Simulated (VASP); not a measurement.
NaTeRh:

```
CELL_PARAMETERS angstrom
3.64537 0.00000 0.00000
-1.82269 3.15699 0.00000
0.00000 0.00000 5.05411
ATOMIC_POSITIONS crystal
Na 0.33333 0.66667 0.23782
Te 0.00000 0.00000 0.01287
Rh 0.66667 0.33333 0.74931
```

The cell was built by a generator and needn't be a form met in nature.

```yaml
Program: VASP 6.6.1
Task: relaxation of cell and atoms
Functional: PBE
Potentials_or_basis: VASP PAW PBE potentials, release 64 (Na_pv, Te, Rh_pv)
Cutoff: 600 eV
k_mesh: 8 × 8 × 5
Occupations: methfessel-paxton, width 0.1 eV
Spin: no spin polarisation
```

At the start: pressure 28.1 GPa; volume 19.39 Å³/atom.

Where does the relaxation end?

Over 50 steps the energy falls by 1083.1 meV/atom and the volume is 24.58 Å³/atom (+26.8 %); space group P-6m2 (No. 187, to 0.05 Å).

The path:
```tsv
step	energy change (eV)	largest force (eV/Å)	pressure (GPa)	volume (Å³)
1	0.0000	4.9228	28.10	58.16
3	-2.2689	2.7733	-3.23	81.02
5	-2.9388	0.6021	3.99	75.67
7	-3.0626	0.2617	-1.07	82.06
9	-3.1278	0.0460	0.76	77.76
11	-3.1406	0.1623	1.20	76.21
13	-3.1534	0.4167	0.00	76.28
15	-3.1709	0.4342	-0.55	76.33
17	-3.1861	0.3451	-1.31	76.00
19	-3.1995	0.4135	0.08	72.88
21	-3.2063	0.3750	-0.15	73.66
23	-3.2226	0.2420	1.52	72.72
25	-3.2332	0.1603	0.94	73.46
27	-3.2394	0.1416	0.17	74.65
29	-3.2420	0.1330	-0.25	74.79
31	-3.2425	0.1267	-0.47	74.87
33	-3.2455	0.0928	-0.11	74.10
35	-3.2460	0.0974	0.10	73.63
37	-3.2474	0.0740	-0.15	73.74
39	-3.2477	0.0600	-0.29	73.80
41	-3.2484	0.0473	-0.08	73.60
43	-3.2487	0.0403	0.09	73.37
45	-3.2490	0.0295	0.00	73.52
47	-3.2492	0.0148	0.03	73.68
49	-3.2492	0.0129	0.01	73.70
50	-3.2493	0.0090	-0.01	73.73
```

Final structure:
```
Na Te Rh
1.0
     4.40082    0.00000    0.00000
    -2.20041    3.81122    0.00000
     0.00000    0.00000    4.39588
Na Te Rh
1 1 1
Direct
  0.33333 0.66667 0.33272
  0.00000 0.00000 0.83301
  0.66667 0.33333 0.83426
```

Caveat: the volume moved by over 15 % at a fixed basis, so the end points are rough.

Time and hardware: the PBE cell relaxation behind this (3 atoms in its input) took 21 min on one MPI rank of Intel Xeon Platinum 8559C (Emerald Rapids). The command was `mpirun -np 1 vasp_std > vasp.out`. The host was shared with other jobs.
